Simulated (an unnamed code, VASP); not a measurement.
**Two plane-wave programs on GaF**

File INCAR:

```
SYSTEM = GaF
  PREC = Accurate
  ENCUT = 580
  EDIFF = 1E-7
  ISMEAR = -1
  SIGMA = 0.05
  LREAL = .FALSE.
  LASPH = .TRUE.
  NELM = 100
  ALGO = Normal
  ISIF = 3
  LWAVE = .FALSE.
  LCHARG = .FALSE.
  GGA = PE
  IBRION = 2
  NSW = 60
  EDIFFG = -0.01
```

The input KPOINTS:

```
regular mesh
0
G
  9 9 9
  0 0 0
```

The input POSCAR:

```
GaF
1.0
    0.0000000000      2.5769602800      2.5769602800
    2.5769602800      0.0000000000      2.5769602800
    2.5769602800      2.5769602800      0.0000000000
Ga F
1 1
Direct
    0.2500000000      0.2500000000      0.2500000000
    0.0000000000      0.0000000000      0.0000000000
```

The input input.yaml:

```yaml
crystal:
  lattice:
    - [0.0, 2.57696028, 2.57696028]
    - [2.57696028, 0.0, 2.57696028]
    - [2.57696028, 2.57696028, 0.0]
  atoms:
    - { symbol: Ga, position: [0.25, 0.25, 0.25] }
    - { symbol: F, position: [0.0, 0.0, 0.0] }
hamiltonian:
  xc: pbe
  pseudopotentials: { kind: paw }
kpoints:
  mp_grid: { grid: [9, 9, 9] }
scf:
  occupations: { method: fermi_dirac, width: 0.05 }
output:
  forces: true
  stress: true
  eigenvalues: true
  write_density: true
  write_potential: true
  elf: true
  volumetric_format: npy
relax:
  f_tol: 0.01
  max_steps: 40
  cell: { stress_tol: 0.05 }
```

The cell was built by a generator and needn't be a form met in nature.

Alike in both runs: task relaxation of cell and atoms; functional PBE; k mesh 9 × 9 × 9; occupations fermi-dirac, width 0.05 eV; no spin polarisation.

```csv
,VASP,unnamed code
version,VASP 6.6.1,unnamed code
potentials or method,"VASP PAW PBE potentials, release 64 (Ga, F)",unnamed-code PAW
plane-wave cutoff (eV),580,420
valence electrons in the cell,10,20
```

```tsv
	VASP	unnamed code	unnamed code less VASP
gap on the k mesh at the Fermi level, each at its own relaxed structure (eV)	2.29	2.42	+0.130
relaxed volume (Å³/atom)	22.29	23.05	+0.752
relaxed cell length with the largest relative difference (Å)	3.980	4.024	+0.0442
energy change over the relaxation (meV/atom)	-174	-208	-34.3
```

The two sets of potentials don't hold the same shells in valence.

Caveats: the volume moved by over 15 %; an odd mesh through Γ misses points on the zone boundary, where band edges often lie (VASP); odd divisions of the mesh miss points on the zone boundary, where band edges often lie, so the gap on the mesh can be too wide (unnamed code); the plane-wave basis is chosen anew once the cell has moved, so the energies of steps on either side of that aren't comparable (unnamed code).

How long it took:

- unnamed code: 12 s of wall time on 2 threads of an Arm Neoverse V2, started by `dft run input.yaml --threads 2 --pin off --max-ram 5632MiB --backend cpu --events-out ev --progress --plain --runs-dir out`.

Each time is that of a single run on a host shared with other jobs, which can slow it. The unnamed code's time covers its whole relaxation, of 11 steps. The unnamed code was a development build.
